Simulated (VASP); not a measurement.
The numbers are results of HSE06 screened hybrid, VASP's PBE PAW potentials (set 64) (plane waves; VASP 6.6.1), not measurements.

The input files of a VASP run:

**INCAR**
```
LWAVE = .FALSE.
ISPIN = 2   ! spin-polarised
NELECT = 643.0
MAGMOM = 71*0.0423
GGA = PE   ! PBE
ALGO = Normal
AEXX = 0.25
LMAXMIX = 4   ! l cut-off of mixed one-centre charges
PREC = Normal
LHFCALC = .TRUE.
ISIF = 0
NUPDOWN = 3
LCHARG = .FALSE.
HFSCREEN = 0.2   ! 1/Angstrom
LORBIT = 10
NELMIN = 4
PRECFOCK = Fast
EDIFF = 1E-5   ! SCF stop (eV)
ENCUT = 400
LREAL = Auto
ISYM = 0
NELM = 50
ISMEAR = 0
SIGMA = 0.05
LASPH = .TRUE.   ! aspherical one-centre terms
SYSTEM = Zn36O35
```

**KPOINTS**
```
Regular mesh
0
Gamma
 1 1 1
0 0 0
```

POSCAR:
```
Zn36O35
1
    4.9323206973    -8.5430314063     0.0000000000
    4.9323206973     8.5430314063     0.0000000000
    0.0000000000     0.0000000000    10.5847754337
Zn O
36 35
Direct
  0.2218957839   0.1112388823   0.2488680633
  0.1107534372   0.2218698072   0.0011467871
  0.2208187585   0.1106166031   0.7511038720
  0.1101220340   0.2216893152   0.5017504814
  0.2221970944   0.4437150079   0.2491336445
  0.1112065982   0.5557739369   0.0017855699
  0.2203705547   0.4433690399   0.7521176785
  0.1110648176   0.5556150994   0.5010727643
  0.2222414830   0.7777331823   0.2496870860
  0.1111751737   0.8888259045   0.0014818775
  0.2222285884   0.7777639218   0.7510071813
  0.1109360427   0.8884862017   0.5009892104
  0.5559164295   0.1110251012   0.2488100655
  0.4442552694   0.2218435018   0.9988263784
  0.5564254548   0.1106549429   0.7511475567
  0.4416341479   0.2163928941   0.5033820508
  0.5552672546   0.4432927701   0.2462558117
  0.4446569326   0.5553360565   0.9995663311
  0.5553718402   0.4442911655   0.7478851676
  0.4413879912   0.5585433863   0.5047611660
  0.5559736188   0.7770480296   0.2490884432
  0.4443165030   0.8888135874   0.0015772443
  0.5563967737   0.7791215725   0.7519530764
  0.4438823645   0.8883482657   0.5010528292
  0.8887034753   0.1108964289   0.2502683377
  0.7777653175   0.2219422136   0.0012696750
  0.8886962070   0.1109061510   0.7516196611
  0.7778935172   0.2216984809   0.5018205048
  0.8883468490   0.4438273395   0.2490417688
  0.7775302673   0.5554183370   0.9992259365
  0.8894279150   0.4434631988   0.7518904669
  0.7834761141   0.5583722193   0.5044453755
  0.8879780692   0.7773556944   0.2489558977
  0.7778449302   0.8891078755   0.0015191479
  0.8893607142   0.7792246103   0.7517778976
  0.7777112107   0.8890743417   0.5019606400
  0.2236665062   0.1124311159   0.4397974958
  0.1103487037   0.2217489857   0.1905981817
  0.2216007077   0.1106871083   0.9399927207
  0.1104690644   0.2219831611   0.6901009830
  0.2239566350   0.4445139505   0.4400298509
  0.1109175560   0.5550283803   0.1914027924
  0.2218208482   0.4442491011   0.9409256161
  0.1109112292   0.5553566347   0.6895477213
  0.2219910068   0.7775594580   0.4399317396
  0.1104717747   0.8886076060   0.1911347512
  0.2222434952   0.7777552563   0.9404858631
  0.1108808834   0.8888469274   0.6894168842
  0.5552681932   0.1120921519   0.4397144069
  0.4434778640   0.2202133909   0.1895083844
  0.5557538949   0.1106556924   0.9400208946
  0.4436050873   0.2206288959   0.6896805223
  0.4439889402   0.5553979732   0.1901996946
  0.5554359632   0.4441368426   0.9385158183
  0.4432901036   0.5561901734   0.6908438737
  0.5551420864   0.7757919211   0.4398313871
  0.4448481548   0.8884340176   0.1911972362
  0.5557395805   0.7780376874   0.9407486758
  0.4446455936   0.8888769201   0.6894543064
  0.8884730566   0.1106372155   0.4402106460
  0.7779615295   0.2218197777   0.1906382087
  0.8887532044   0.1109346605   0.9405821962
  0.7780565325   0.2220527845   0.6901006364
  0.8870858735   0.4443715128   0.4399246116
  0.7785015286   0.5557267135   0.1899362912
  0.8891863246   0.4442190600   0.9407207775
  0.7793288705   0.5562725842   0.6906642082
  0.8870116478   0.7757922855   0.4397805783
  0.7778620224   0.8892371024   0.1908141791
  0.8890281477   0.7781873234   0.9406085391
  0.7778078567   0.8891585613   0.6901966806
```

POTCAR, in this order: Zn O (PBE.64 set). Program: vasp_gam. Read from the step before: WAVECAR.

The run wrote:

OSZICAR:
```
       N       E                     dE             d eps       ncg     rms          rms(c)
DAV:   1    -0.393501071962E+03   -0.39350E+03   -0.23662E+01  1881   0.429E+01    0.103E+01
DAV:   2    -0.393296324161E+03    0.20475E+00   -0.11635E+01  1881   0.142E+01    0.348E+00
DAV:   3    -0.393330055913E+03   -0.33732E-01   -0.96802E-01  2007   0.424E+00    0.194E+00
DAV:   4    -0.393335141574E+03   -0.50857E-02   -0.15354E-01  1728   0.964E-01    0.110E+00
DAV:   5    -0.393330508416E+03    0.46332E-02   -0.64770E-03  1971   0.412E-01    0.649E-01
DAV:   6    -0.393328547299E+03    0.19611E-02   -0.17616E-03  2025   0.178E-01    0.390E-01
DAV:   7    -0.393328020793E+03    0.52651E-03   -0.12411E-03  1755   0.968E-02    0.233E-01
DAV:   8    -0.393327845536E+03    0.17526E-03   -0.18571E-04  1764   0.607E-02    0.136E-01
DAV:   9    -0.393327783872E+03    0.61663E-04   -0.10700E-04  1791   0.346E-02    0.801E-02
DAV:  10    -0.393327759572E+03    0.24301E-04   -0.26769E-05  1296   0.257E-02    0.484E-02
DAV:  11    -0.393327749322E+03    0.10249E-04   -0.19537E-05   981   0.169E-02    0.292E-02
DAV:  12    -0.393327744230E+03    0.50928E-05   -0.60662E-06   900   0.157E-02
   1 F= -.39332774E+03 E0= -.39332774E+03  d E =-.146770E-17  mag=     3.0000
```

OUTCAR:
```
------------------------ aborting loop because EDIFF is reached ----------------------------------------
  volume of cell :      892.02
      direct lattice vectors                 reciprocal lattice vectors
     4.932320697 -8.543031406  0.000000000     0.101372159 -0.058527234  0.000000000
     4.932320697  8.543031406  0.000000000     0.101372159  0.058527234  0.000000000
     0.000000000  0.000000000 10.584775434     0.000000000  0.000000000  0.094475316
  FREE ENERGIE OF THE ION-ELECTRON SYSTEM (eV)
  ---------------------------------------------------
  free  energy   TOTEN  =      -393.3277442297 eV

  energy  without entropy=     -393.3277442297  energy(sigma->0) =     -393.32774423

  exchange ACFDT corr.  =         0.00000000  see jH, gK, PRB 81, 115126

 total charge

# of ion       s       p       d       tot
------------------------------------------
    1        0.421   0.450   9.924  10.795
    2        0.418   0.449   9.923  10.791
    3        0.421   0.449   9.922  10.793
    4        0.415   0.447   9.923  10.785
    5        0.421   0.450   9.924  10.795
    6        0.418   0.448   9.923  10.789
    7        0.421   0.449   9.922  10.793
    8        0.414   0.443   9.919  10.777
    9        0.420   0.449   9.923  10.792
   10        0.417   0.448   9.923  10.788
   11        0.418   0.443   9.921  10.782
   12        0.414   0.444   9.919  10.778
   13        0.421   0.451   9.924  10.796
   14        0.417   0.448   9.922  10.786
   15        0.421   0.449   9.923  10.793
   16        0.439   0.414   9.887  10.740
   17        0.495   0.395   9.870  10.760
   18        0.416   0.447   9.922  10.785
   19        0.423   0.442   9.918  10.783
   20        0.441   0.415   9.887  10.743
   21        0.421   0.452   9.924  10.797
   22        0.418   0.448   9.923  10.788
   23        0.421   0.449   9.922  10.793
   24        0.415   0.444   9.920  10.779
   25        0.423   0.454   9.925  10.803
   26        0.418   0.449   9.923  10.791
   27        0.422   0.451   9.924  10.797
   28        0.415   0.447   9.923  10.786
   29        0.421   0.451   9.924  10.795
   30        0.416   0.447   9.922  10.785
   31        0.421   0.449   9.922  10.793
   32        0.441   0.415   9.886  10.741
   33        0.421   0.451   9.924  10.797
   34        0.418   0.450   9.924  10.792
   35        0.421   0.449   9.922  10.793
   36        0.415   0.447   9.923  10.786
   37        1.577   3.488   0.000   5.065
   38        1.579   3.495   0.000   5.075
   39        1.577   3.497   0.000   5.074
   40        1.579   3.494   0.000   5.073
   41        1.577   3.488   0.000   5.065
   42        1.579   3.494   0.000   5.073
   43        1.577   3.497   0.000   5.074
   44        1.579   3.491   0.000   5.071
   45        1.577   3.494   0.000   5.071
   46        1.579   3.494   0.000   5.073
   47        1.578   3.493   0.000   5.071
   48        1.579   3.492   0.000   5.071
   49        1.577   3.488   0.000   5.066
   50        1.587   3.482   0.000   5.068
   51        1.577   3.497   0.000   5.074
   52        1.586   3.484   0.000   5.069
   53        1.586   3.483   0.000   5.069
   54        1.577   3.495   0.000   5.071
   55        1.586   3.484   0.000   5.070
   56        1.577   3.489   0.000   5.066
   57        1.579   3.494   0.000   5.073
   58        1.577   3.497   0.000   5.074
   59        1.579   3.492   0.000   5.071
   60        1.576   3.495   0.000   5.072
   61        1.579   3.495   0.000   5.075
   62        1.578   3.496   0.000   5.074
   63        1.579   3.494   0.000   5.073
   64        1.577   3.488   0.000   5.065
   65        1.586   3.483   0.000   5.069
   66        1.577   3.497   0.000   5.074
   67        1.586   3.483   0.000   5.070
   68        1.577   3.488   0.000   5.066
   69        1.579   3.496   0.000   5.075
   70        1.577   3.497   0.000   5.074
   71        1.580   3.494   0.000   5.073
--------------------------------------------------
tot         70.497 138.193 357.053 565.743

 magnetization (x)

# of ion       s       p       d       tot
------------------------------------------
    1        0.015   0.002  -0.001   0.016
    2        0.011   0.000  -0.001   0.011
    3        0.016   0.003  -0.000   0.018
    4        0.008  -0.000  -0.001   0.008
    5        0.015   0.002  -0.001   0.016
    6        0.011   0.000  -0.001   0.011
    7        0.016   0.003  -0.001   0.018
    8        0.010   0.002  -0.001   0.011
    9        0.014   0.001  -0.001   0.015
   10        0.011   0.000  -0.001   0.011
   11        0.014   0.001  -0.001   0.014
   12        0.010   0.002  -0.001   0.011
   13        0.015   0.001  -0.001   0.016
   14        0.011   0.003   0.000   0.014
...
```
(Selected blocks of OUTCAR.)

The cell is charged, with a uniform compensating background. The supercell is sampled at Γ alone, which is coarse: total energies, pressure and levels can be off, energies of defects by several tenths of an eV.

The cell is a supercell with a defect, built from ZnO (wurtzite): vac_O, charge -1. NUPDOWN holds the total moment at 3 μB. This is an excited high-spin state, not the ground state: the lowest empty spin-down level (1.45 eV) lies below the highest filled spin-up level (3.63 eV). The cell's shape comes from a PBE relaxation.
